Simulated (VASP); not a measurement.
## VASP 6.6.1 run: CdF$_{2}$

INCAR

```
ISMEAR = -1
NBANDS = 20
ENCUT = 520
IBRION = -1
PREC = Accurate
LWAVE = .FALSE.
EDIFF = 1E-7
LASPH = .TRUE.
LREAL = .FALSE.
GGA = PE
ISIF = 2
NELM = 88
SIGMA = 0.02
LCHARG = .FALSE.
NSW = 0
```

KPOINTS

```
KPOINTS created by Atomic Simulation Environment
0
Gamma
8 8 8
0 0 0
```

POSCAR

```
Cd F
 1.0000000000000000
     2.6223329999999998   -0.0718450000000000    2.6223329999999998
    -0.0718450000000000    2.6223329999999998    2.6223329999999998
     2.6223329999999998    2.6223329999999998   -0.0718450000000000
 Cd  F
   1   2
Cartesian
  0.0000000000000000 -0.0000000000000000  0.0000000000000000
  1.3053994677680736  1.3053994677680736  1.3053994677680734
  3.8674215322319254  3.8674215322319254  3.8674215322319254
```

The recommended PBE PAW datasets give the neutral cell 26 valence electrons.

Command

```
mpirun -np 1 vasp_std
```

Standard output (part)

```
|     EEEEEEE  RRRRRR   RRRRRR   OOOOOOO  RRRRRR      ###     ###     ###     |
|     E        R     R  R     R  O     O  R     R     ###     ###     ###     |
|     E        R     R  R     R  O     O  R     R     ###     ###     ###     |
|     EEEEE    RRRRRR   RRRRRR   O     O  RRRRRR       #       #       #      |
|     E        R    R   R    R   O     O  R    R      ###     ###     ###     |
|     EEEEEEE  R     R  R     R  OOOOOOO  R     R     ###     ###     ###     |
|     ERROR: the triple product of the basis vectors is negative exchange     |
|     two basis vectors                                                       |
|       ---->  I REFUSE TO CONTINUE WITH THIS SICK JOB ... BYE!!! <----       |
```

VASP stopped before the first electronic step.

Q: Find the fault in these files.

A: Left-handed cell vectors. VASP stopped before the first electronic step.

The VASP run behind this (3 atoms in its input) lasted 0.8 s of wall time on one MPI rank of Intel Xeon Platinum 8488C. The host was shared with other jobs.
